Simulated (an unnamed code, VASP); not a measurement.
# AlP: VASP beside the unnamed code

Wanted: the spread between two codes on one cell, functional and k mesh. The structure shown is the end of the unnamed-code relaxation below.

Main program and level: unnamed code; plane waves, with VASP 6.6.1 beside it; PBEsol.

### Step 1. Starting point

The structure is cubic, space group F-43m (No. 216). Conventional cell: a = 5.470 Å, b = 5.470 Å, c = 5.470 Å, α = 90.00°, β = 90.00°, γ = 90.00°. Nearest to P lie 4 Al at 2.37 Å. Nearest to Al lie 4 P at 2.37 Å. Farther neighbours are not listed.

### Step 2. The unnamed code: relaxation, PBEsol

The unnamed code runs on its PAW soft_1 files.

This run makes the geometry at which the two programs are then compared.

File input.yaml:

```yaml
crystal:
  lattice:
    - [3.868015, 0.0, 0.0]
    - [-1.9340075, 3.3497992522, 0.0]
    - [0.0, 0.0, 9.474663]
  atoms:
    - { symbol: P, position: [0.0, 0.0, 0.75] }
    - { symbol: P, position: [0.3333333, 0.6666667, 0.0833333] }
    - { symbol: P, position: [0.6666667, 0.3333333, 0.4166667] }
    - { symbol: Al, position: [0.0, 0.0, 0.0] }
    - { symbol: Al, position: [0.3333333, 0.6666667, 0.3333333] }
    - { symbol: Al, position: [0.6666667, 0.3333333, 0.6666667] }
kpoints:
  mp_grid: { grid: [8, 8, 3] }
scf:
  occupations: { method: fermi_dirac, width: 0.02 }
hamiltonian:
  xc: pbesol
  pseudopotentials: { kind: paw, paw: { folder: soft_1 }, xc_functional: pbe }
basis:
  ecutwfc: 600
output:
  forces: true
  stress: true
relax:
  f_tol: 0.005
  max_steps: 70
  cell: { stress_tol: 0.02, p_target: 0, fix: [a, b, alpha, beta, gamma] }
```

Command:

```
$ dft run input.yaml --threads 8 --pin off --max-ram 18432MiB --backend cpu --events-out ev --progress --plain --runs-dir out
```

Numbers of over 12 decimals in the logs are rounded to 6 here.

Log:

```text
Engine: dft, aarch64-unknown-linux-gnu
Pseudopotentials: kind: paw
Pseudopotential: P, paw, valence charge 5, recommended cutoff 420 eV (normal), soft_1/P.paw
Pseudopotential: Al, paw, valence charge 3, recommended cutoff 420 eV (normal), soft_1/Al.paw
Functional definition: PBEsol
  exchange = pbesol_x
  correlation = pbesol_c
Crystal: 6 atoms, lattice volume = 122.764 Å³
Basis set: ecut = 600 eV, 4087 PW (Γ), exchange–correlation on 64×64×160 points (8 copies of the dense FFT grid, shifted against one another)
Bands: 18, of which v1, the nominal top of the filled ones, is band 12 counted from 1 (11 counted from 0)
Symmetry: 18 space group operations
Space group: F-43m (ITA 216), of the structure as read, at distance tolerance 5.0e-5 Å
k-points: 25 of 192 (time reversal used)
Non-local potential: P, projectors of the file, l = 0: 2, l = 1: 2, l = 2: 1
Non-local potential: Al, projectors of the file, l = 0: 2, l = 1: 2, l = 2: 1
PAW form: soft (Blöchl's): semilocal exchange-correlation on the pseudo side does not see the compensation charge
PAW frozen core: P, regenerated for the run's functional, and the local potential with it (the file was generated under x = pbe(κ = 0.804, μ = 0.219515), c = pbe(β = 0.066725))
PAW frozen core: Al, regenerated for the run's functional, and the local potential with it (the file was generated under x = pbe(κ = 0.804, μ = 0.219515), c = pbe(β = 0.066725))
PAW one-centre angular grid: P, 110 points (default); XC on 64 Gauss nodes
PAW one-centre angular grid: Al, 110 points (default); XC on 64 Gauss nodes
Initial density: superposition of atomic densities (chi_scale 0.1, normalization cell, long waves kept (reshape's long-wave potential 0.00 eV rms))
Initial wavefunctions: pseudopotential atomic-orbital guess
Functional: x = pbesol(κ = 0.804, μ = 0.123457), c = pbesol(β = 0.046)
SCF iter   1: F=—  HF=-3798.132780 eV  |F-HF|=—  |Δ(HF+E_count)|=         —  Δρ=4.36e-2  dr2=2.95e0  ethr=3.10e-3  ⟨swp⟩=9.7  Hψ=3470  notcnv=0
preconditioner: auto → Resta (q_TF=auto, 2.078 Å⁻¹)  ε∞=4.6  [insulator: Δε(μ)=2.065 eV  Ē_g=8.712 eV  σ=0.020 eV  W_gap=1.00  n_scr=24 (ndim 8)  ℏωp=16.4 eV  f_vac=0.000  D(μ)=0.00/eV (n_scr^D=0)  ε∞_Penn≈4.6]
SCF iter   2: F=—  HF=-3797.401539 eV  |F-HF|=—  |Δ(HF+E_count)|=   7.31e-1  Δρ=2.31e-2  dr2=6.95e-1  ethr=3.10e-3  ⟨swp⟩=2.6  Hψ=1018  notcnv=0  defer=44
SCF iter   3: F=—  HF=-3797.208432 eV  |F-HF|=—  |Δ(HF+E_count)|=   1.93e-1  Δρ=3.49e-3  dr2=1.67e-2  ethr=2.89e-3  ⟨swp⟩=2.7  Hψ=729  notcnv=0  defer=44
SCF iter   4: F=—  HF=-3797.209721 eV  |F-HF|=—  |Δ(HF+E_count)|=   1.29e-3  Δρ=6.84e-4  dr2=5.93e-4  ethr=6.96e-5  ⟨swp⟩=3.8  Hψ=838  notcnv=0  defer=44
SCF iter   5: F=—  HF=-3797.210284 eV  |F-HF|=—  |Δ(HF+E_count)|=   5.63e-4  Δρ=7.99e-5  dr2=8.96e-6  ethr=2.47e-6  ⟨swp⟩=2.3  Hψ=696  notcnv=0  defer=44
SCF iter   6: F=—  HF=-3797.210319 eV  |F-HF|=—  |Δ(HF+E_count)|=   3.42e-5  Δρ=1.02e-5  dr2=1.31e-7  ethr=3.73e-8  ⟨swp⟩=2.3  Hψ=761  notcnv=0  defer=44
SCF iter   7: F=-3797.210319 eV  HF=-3797.210319 eV  |F-HF|=3.98e-9  |Δ(HF+E_count)|=   6.22e-8  Δρ=1.89e-6  dr2=7.90e-9  ethr=4.17e-10  ⟨swp⟩=5.2  Hψ=1622  notcnv=0
SCF 1 converged in 7 iterations: F = -3797.210319 eV  dr2 = 7.90e-9
  greatest PAW one-centre occupation: 0.771 electrons in one spin orbital (limit 2), on the P atom at site 2 (counted from 0), in its partial waves of l = 0
relax step   1: F+E_penalty+E_count = -3797.21031859 eV  Δ(F+E_penalty+E_count) = +0.000e0 eV  max|allowed force component| = 1.990e-4 eV/Å  Δτ_max = 0.0000 Å  P = +0.002 GPa  Ω = 122.764 Å³  fix = [a, b, alpha, beta, gamma]  reactions: a +0.007, b +0.007 GPa  (7 SCF iters, dr2 threshold 1.00e-7 eV, accepted)
Initial density: handed on by an earlier stage of this run
Initial wavefunctions: pseudopotential atomic-orbital guess (no wavefunctions were taken with the density)
iter 1 solved again at ethr=2.96e-7 eV; its pass at ethr=3.10e-3 eV (dr2=7.10e-5 eV) is discarded
SCF iter   1: F=—  HF=-3797.210293 eV  |F-HF|=—  |Δ(HF+E_count)|=         —  Δρ=2.19e-6  dr2=1.08e-8  ethr=2.96e-7  ⟨swp⟩=3.9  Hψ=4954  notcnv=0
eigensolver tolerance schedule: the retry pair's looser diagonalisation over-reported the residual by 6598.72 of it (diagonalisation noise at 1.70 of the residual, at the tolerance the schedule requests for it); recorded, not acted on — ethr = c·dr2/N_el stays at c = 1.0e-1
preconditioner: auto → Resta (q_TF=auto, 2.078 Å⁻¹)  ε∞=4.8  [insulator: Δε(μ)=1.452 eV  Ē_g=8.414 eV  σ=0.020 eV  W_gap=1.00  n_scr=24 (ndim 8)  ℏωp=16.4 eV  f_vac=0.000  D(μ)=0.00/eV (n_scr^D=0)  ε∞_Penn≈4.8]
SCF iter   2: F=—  HF=-3797.210319 eV  |F-HF|=—  |Δ(HF+E_count)|=   2.53e-5  Δρ=1.34e-6  dr2=3.11e-9  ethr=4.48e-11  ⟨swp⟩=4.0  Hψ=1093  notcnv=0
SCF iter   3: F=—  HF=-3797.210319 eV  |F-HF|=—  |Δ(HF+E_count)|=   2.23e-9  Δρ=5.77e-7  dr2=7.73e-10  ethr=1.30e-11  ⟨swp⟩=1.9  Hψ=581  notcnv=0
SCF iter   4: F=—  HF=-3797.210319 eV  |F-HF|=—  |Δ(HF+E_count)|=  6.01e-10  Δρ=2.47e-7  dr2=5.31e-11  ethr=3.22e-12  ⟨swp⟩=2.6  Hψ=750  notcnv=0
SCF iter   5: F=-3797.210319 eV  HF=-3797.210319 eV  |F-HF|=9.09e-13  |Δ(HF+E_count)|=  1.00e-11  Δρ=5.24e-8  dr2=2.40e-12  ethr=1.00e-12  ⟨swp⟩=6.8  Hψ=2043  notcnv=0
SCF 2 converged in 5 iterations: F = -3797.210319 eV  dr2 = 2.40e-12
relax step   2: F+E_penalty+E_count = -3797.21031859 eV  Δ(F+E_penalty+E_count) = -1.247e-9 eV  max|allowed force component| = 1.966e-4 eV/Å  Δτ_max = 0.0000 Å  P = +0.002 GPa  Ω = 122.764 Å³  fix = [a, b, alpha, beta, gamma]  reactions: a +0.007, b +0.007 GPa  stress off target by 9.38e-3 GPa on what of the cell is left free  SCF on the basis re-selected at this cell (its energy is not comparable with the rows above)  (5 SCF iters)
basis re-selected at this cell: Δ(F+E_penalty+E_count) = -1.247e-9 eV, ΔP = +0.000 GPa vs the last step (what re-selecting the basis moved, of the pressure what is left beyond the Pulay correction that the steps carried, after the strain that the cell walked since its last selection, with what the two solves' SCF thresholds leave and, on support functions, any second-order correction that the steps lacked; it is no m [...]
SCF converged after 5 iterations
Free energy (F): -3797.210319 eV
Harris-Foulkes:  -3797.210319 eV  (|F-HF|=9.09e-13)
Internal energy: -3797.210319 eV  (E = F + TS)
E sigma→0 (E₀):  -3797.210319 eV
Fermi energy:    5.652479 eV
--- Per-component energies (eV) ---
  E_band       = 11.470347
  E_kinetic    = 275.172134
  E_local      = -235.587262  (includes V_loc(G=0)·N_el)
  E_nonlocal   = 128.353178
  E_hartree    = 74.366778
  E_xc         = -328.978160
  E_vxc        = -271.553098  (∫ρ·V_xc dr)
  E_paw        = -3000.213509  (= ΣΔE_a)
  E_vpaw       = -33.648158  (= ΣTr[D̂ρ^β])
  E_aug_tail   = 0.000004  (compensation charges beyond the density's cutoff)
  E_ewald      = -710.519186
  E_core_change = 0.195706  (= ΣΔE_core)
  E_smearing   = -0.000000  (= −TS)
  E_closure    = 0.000000  (closes the sum)
  Σ components = -3797.210319   (vs F -3797.210319, Δ=0.00e0)
--- Forces (eV/Å), atoms counted from 1 ---
  atom   1  P      0.00000000     0.00000000    -0.00019658
  atom   2  P      0.00000000     0.00000000    -0.00019658
  atom   3  P     -0.00000000     0.00000000    -0.00019658
  atom   4  Al    -0.00000000    -0.00000000     0.00019655
  atom   5  Al     0.00000000    -0.00000000     0.00019655
  atom   6  Al     0.00000000    -0.00000000     0.00019655
  max |Σ_I F_I| component: 7.50e-8 eV/Å
--- Stress (GPa, compression-positive) ---
        0.007057       0.000000      -0.000000
        0.000000       0.007057       0.000000
        0.000000       0.000000      -0.009381
  P = ⅓ Tr σ = 0.0016 GPa (0.016 kbar)
--- Relaxed structure (1 steps of the walk, 1 accepted, 1 SCFs on fresh bases) ---
  F+E_penalty+E_count = -3797.21031859 eV   max|allowed force component| = 1.966e-4 eV/Å   (the final SCF, on the basis selected at the relaxed cell)
  cell:  # Å, volume = 122.7639 Å³
    - [3.868015, 0.0, 0.0]
    - [-1.934007, 3.349799, 0.0]
    - [0.0, 0.0, 9.474663]
  atoms:
    - { symbol: P, position: [0.0, 0.0, 0.750000] }
    - { symbol: P, position: [0.333333, 0.666667, 0.083333] }
    - { symbol: P, position: [0.666667, 0.333333, 0.416667] }
    - { symbol: Al, position: [0.0, 0.0, 0.0] }
    - { symbol: Al, position: [0.333333, 0.666667, 0.333333] }
    - { symbol: Al, position: [0.666667, 0.333333, 0.666667] }
```

Together with a second run for the bands (not shown), it took 9.9 s on 8 threads of Arm Neoverse N1, shared host.

### Step 3. VASP: single point, PBEsol, pair 1

The same cell, functional, mesh and smearing now go to VASP, with its own data sets.

Lines of VASP's logs that name or quote its potential files are left out.

File INCAR:

```
SYSTEM = AlP
PREC = Accurate
ENCUT = 500
EDIFF = 1E-06
NELM = 120
ISMEAR = -1
SIGMA = 0.02
LREAL = .FALSE.
ALGO = Normal
GGA = PS
NBANDS = 18
LORBIT = 11
LWAVE = .FALSE.
LCHARG = .FALSE.
ISIF = 2
LASPH = .TRUE.
GGA_COMPAT = .FALSE.
EFERMI = MIDGAP
KPAR = 2
```

File POSCAR:

```
AlP
1.0
    3.8680150000      0.0000000000      0.0000000000
   -1.9340075000      3.3497992522      0.0000000000
    0.0000000000      0.0000000000      9.4746630000
P Al
3 3
Direct
    0.0000000000      0.0000000000      0.7500000000
    0.3333333333      0.6666666667      0.0833333333
    0.6666666667      0.3333333333      0.4166666667
    0.0000000000      0.0000000000      0.0000000000
    0.3333333333      0.6666666667      0.3333333333
    0.6666666667      0.3333333333      0.6666666667
```

File KPOINTS:

```
Automatic mesh
0
Gamma
8 8 3
0 0 0
```

The projector-augmented-wave data sets are P and Al (PBE family, release 64).

Command:

```
$ mpirun -np 2 vasp_std
```

Log:

```text
[banner, memory and clock lines left out]
running    2 mpi-ranks, on    1 nodes
 distrk:  each k-point on    1 cores,    2 groups
 distr:  one band on    1 cores,    1 groups

 POSCAR found type information on POSCAR P Al
 POSCAR found :  2 types and       6 ions
|                                                                             |
|               ----> ADVICE to this user running VASP <----                  |
|                                                                             |
|     You enforced a specific xc type in the INCAR file but a different       |
|     [... a line on the potential file left out ...]
|     I HOPE YOU KNOW WHAT YOU ARE DOING!                                     |
|                                                                             |

 LDA part: xc-table for (Slater+PW92), standard interpolation
 POSCAR, INCAR and KPOINTS ok, starting setup
 FFT: planning ... GRIDC
 FFT: planning ... GRID_SOFT
 FFT: planning ... GRID
 WAVECAR not read
 entering main loop
       N       E                     dE             d eps       ncg     rms          rms(c)
DAV:   1     0.621912341887E+02    0.62191E+02   -0.89658E+03   900   0.103E+03
DAV:   2    -0.290615588334E+02   -0.91253E+02   -0.88631E+02  1192   0.155E+02
DAV:   3    -0.340248986778E+02   -0.49633E+01   -0.49517E+01  1216   0.384E+01
DAV:   4    -0.340831925926E+02   -0.58294E-01   -0.58265E-01  1238   0.490E+00
DAV:   5    -0.340844236095E+02   -0.12310E-02   -0.12309E-02  1236   0.674E-01    0.756E+00
DAV:   6    -0.331546203794E+02    0.92980E+00   -0.16750E+00   972   0.511E+00    0.475E+00
DAV:   7    -0.329951444776E+02    0.15948E+00   -0.69648E-01  1144   0.338E+00    0.186E+00
DAV:   8    -0.329870738361E+02    0.80706E-02   -0.55743E-02  1022   0.113E+00    0.261E-01
DAV:   9    -0.329869413792E+02    0.13246E-03   -0.21701E-03  1152   0.265E-01    0.917E-02
DAV:  10    -0.329870747333E+02   -0.13335E-03   -0.23225E-04  1128   0.902E-02    0.209E-02
DAV:  11    -0.329870759495E+02   -0.12162E-05   -0.31082E-05  1210   0.266E-02    0.250E-02
DAV:  12    -0.329870755798E+02    0.36973E-06   -0.11495E-05  1102   0.146E-02    0.804E-03
DAV:  13    -0.329870752816E+02    0.29815E-06   -0.33572E-07   650   0.353E-03
   1 F= -.32987075E+02 E0= -.32987075E+02  d E =-.940949E-17
```

Hardware: 2 MPI ranks of Intel Xeon Platinum 8375C at 2.90GHz (Ice Lake), shared host.

From OUTCAR (step 3):

```text
ion  position               nearest neighbor table
   1  0.000  0.000  0.750-   4 2.37   6 2.37   6 2.37   6 2.37
   2  0.333  0.667  0.083-   5 2.37   4 2.37   4 2.37   4 2.37
   3  0.667  0.333  0.417-   6 2.37   5 2.37   5 2.37   5 2.37
   4  0.000  0.000  0.000-   1 2.37   2 2.37   2 2.37   2 2.37
   5  0.333  0.667  0.333-   2 2.37   3 2.37   3 2.37   3 2.37
   6  0.667  0.333  0.667-   3 2.37   1 2.37   1 2.37   1 2.37

  LATTYP: Found a hexagonal cell.
 ALAT       =     3.8680150000
 C/A-ratio  =     2.4494897254

 Subroutine GETGRP returns: Found  6 space group operations
 (whereof  6 operations were pure point group operations)

The static configuration has the point symmetry C_3v.

 Found     25 irreducible k-points:

   k-points           NKPTS =     25   k-points in BZ     NKDIM =     25   number of bands    NBANDS=     18

   dimension x,y,z NGX =    28 NGY =   28 NGZ =   70
   dimension x,y,z NGXF=    56 NGYF=   56 NGZF=  140

   ENCUT  =  500.0 eV  36.75 Ry    6.06 a.u.   7.05  7.05 17.27*2*pi/ulx,y,z

   NELECT =      24.0000    total number of electrons

 k-points in reciprocal lattice and weights: Automatic mesh
   0.00000000  0.00000000  0.00000000       0.005
   0.12500000  0.00000000  0.00000000       0.031
   0.25000000  0.00000000  0.00000000       0.031
   0.37500000  0.00000000  0.00000000       0.031
   0.50000000  0.00000000  0.00000000       0.016
   0.12500000  0.12500000  0.00000000       0.031
   0.25000000  0.12500000  0.00000000       0.062
   0.37500000  0.12500000  0.00000000       0.062
   0.25000000  0.25000000  0.00000000       0.031
[...]
0.25000000  0.25000000  0.33333333       0.062
   0.37500000  0.25000000  0.33333333       0.062

 average (electrostatic) potential at core
       1 -82.5736       2 -82.5736       3 -82.5736       4 -74.8343       5 -74.8343
       6 -74.8343

 E-fermi :   5.2086

 k-point     1 :       0.0000    0.0000    0.0000
  band No.  band energies     occupation
    ...
      8       3.8688      2.00000
      9       3.8688      2.00000
     10       4.4837      2.00000
     11       4.4838      2.00000
     12       4.4838      2.00000
     13       7.4349      0.00000
     14       7.4349      0.00000
     15       7.6401      0.00000
     16       8.9884      0.00000
     17       8.9884      0.00000
    ...

 k-point     2 :       0.1250    0.0000    0.0000
  band No.  band energies     occupation
    ...
      8       3.4200      2.00000
      9       3.4296      2.00000
     10       3.9119      2.00000
     11       4.2496      2.00000
     12       4.3522      2.00000
     13       7.8980      0.00000
     14       8.1950      0.00000
     15       8.2000      0.00000
     16       8.9358      0.00000
     17       9.2962      0.00000
    ...

 k-point     3 :       0.2500    0.0000    0.0000
  band No.  band energies     occupation
    ...
      8       2.3010      2.00000
      9       2.8947      2.00000
     10       3.6397      2.00000
     11       3.7953      2.00000
     12       3.9346      2.00000
     13       7.1341      0.00000
     14       8.1281      0.00000
     15       8.1618      0.00000
     16       8.7146      0.00000
     17       9.1940      0.00000
    ...

  Total        0.0377542      0.0377542      0.0253138      0.0000000      0.0000000     -0.0000000
  in kB        0.4927255      0.4927255      0.3303676      0.0000000      0.0000000     -0.0000000
  external PRESSURE =       0.4386062 kB  Pullay stress =       0.0000000 kB

  energy-cutoff  :      500.00
  volume of cell :      122.76
      direct lattice vectors                 reciprocal lattice vectors
     3.868015000  0.000000000  0.000000000     0.258530538  0.149262676  0.000000000
    -1.934007500  3.349799252  0.000000000     0.000000000  0.298525352  0.000000000
     0.000000000  0.000000000  9.474663000     0.000000000  0.000000000  0.105544651

 POSITION                                       TOTAL-FORCE (eV/Angst)
 -----------------------------------------------------------------------------------
      0.00000      0.00000      7.10600        -0.000000      0.000000     -0.000205
     -0.00000      2.23320      0.78956        -0.000000      0.000000     -0.000205
      1.93401      1.11660      3.94778        -0.000000     -0.000000     -0.000205
      0.00000      0.00000      0.00000         0.000000      0.000000      0.000205
     -0.00000      2.23320      3.15822         0.000000     -0.000000      0.000205
      1.93401      1.11660      6.31644         0.000000      0.000000      0.000205
 -----------------------------------------------------------------------------------
    total drift:                               -0.000000      0.000000     -0.000046

  FREE ENERGIE OF THE ION-ELECTRON SYSTEM (eV)
  ---------------------------------------------------
  free  energy   TOTEN  =       -32.9870752816 eV

  energy  without entropy=      -32.9870752816  energy(sigma->0) =      -32.98707528

 total charge
# of ion       s       p       d       tot
------------------------------------------
    1        1.008   1.581   0.000   2.589
    2        1.008   1.581   0.000   2.589
    3        1.008   1.581   0.000   2.589
    4        0.395   0.383   0.000   0.778
    5        0.395   0.383   0.000   0.778
    6        0.395   0.383   0.000   0.778
--------------------------------------------------
tot          4.209   5.890   0.000  10.100

[... 3 further parts left out ...]
```

The run ends at a pressure of 0.04 GPa, with forces up to 2.0e-4 eV/Å.

### Step 4. Differences

Known differences besides the potentials themselves: the cutoff is 600 eV in the unnamed code and 500 eV in VASP; the unnamed code makes its cores anew for this functional, VASP keeps those of its PBE data sets; the unnamed code's pressure holds a Pulay correction, VASP's none. Total energies have different zeros and are not compared.

Compared:

```tsv
quantity	unnamed code	VASP	difference
pressure (GPa)	0.00	0.04	-0.04
gap on the k mesh (eV)	1.452	1.450	+0.002
```

A gap on the mesh is an upper bound, since the band edges may lie between its points.

### Step 5. The unnamed code: relaxation, PBEsol

This run makes the geometry at which the two programs are then compared. The cell compared in this pair holds 121.01 Å³, against 122.76 Å³ for the pair before.

The structure compared here is the end of the unnamed-code relaxation.

Edit input.yaml of step 2 so:

```diff
@@ -2,5 +2,5 @@
   lattice:
-    - [3.868015, 0.0, 0.0]
-    - [-1.9340075, 3.3497992522, 0.0]
-    - [0.0, 0.0, 9.474663]
+    - [3.82933485, 0.0, 0.0]
+    - [-1.914667425, 3.3163012597, 0.0]
+    - [0.0, 0.0, 9.531510978]
   atoms:
```

Command:

```
$ dft run input.yaml --threads 8 --pin off --max-ram 18432MiB --backend cpu --events-out ev --progress --plain --runs-dir out
```

Log:

```text
[...]
Crystal: 6 atoms, lattice volume = 121.043 Å³
Basis set: ecut = 600 eV, 4065 PW (Γ), exchange–correlation on 64×64×160 points (8 copies of the dense FFT grid, shifted against one another)
Bands: 18, of which v1, the nominal top of the filled ones, is band 12 counted from 1 (11 counted from 0)
Symmetry: 18 space group operations
[...]
cell:  # Å, volume = 121.0074 Å³
    - [3.829335, 0, 0]
    - [-1.914667, 3.316301, 0]
    - [0, 0, 9.528718]
  atoms:
    - { symbol: P, position: [1.5064364430128662e-19, 0, 0.750818] }
    - { symbol: P, position: [0.333333, 0.666667, 0.084151] }
    - { symbol: P, position: [0.666667, 0.333333, 0.417484] }
    - { symbol: Al, position: [-1.5064364430128657e-19, 0, -0.000817699] }
    - { symbol: Al, position: [0.333333, 0.666667, 0.332516] }
    - { symbol: Al, position: [0.666667, 0.333333, 0.665849] }
[key lines of the parts left out:]
SCF converged after 5 iterations
Free energy (F): -3797.195638 eV
Fermi energy:    5.793837 eV
P = ⅓ Tr σ = 1.2862 GPa (12.862 kbar)
```

Together with a second run for the bands (not shown), it took 15 s on 8 threads of Arm Neoverse N1, shared host.

(Part 1 of 2 ends here.)

[Lines on the potential files, build, host, timing and source positions are cut from VASP's logs without a mark.]

[Logs are printed without paths, hosts, clocks, repeated set-up lines and the standing remarks that a program may print on its own settings, such as how far it seeks lower states.]

[Hosts, paths, dates, database ids (printed as entryN), source tags and the programs' standing remarks are cut or masked in the printed files.]

[VASP runs that did not converge can be left out without a line of their own.]
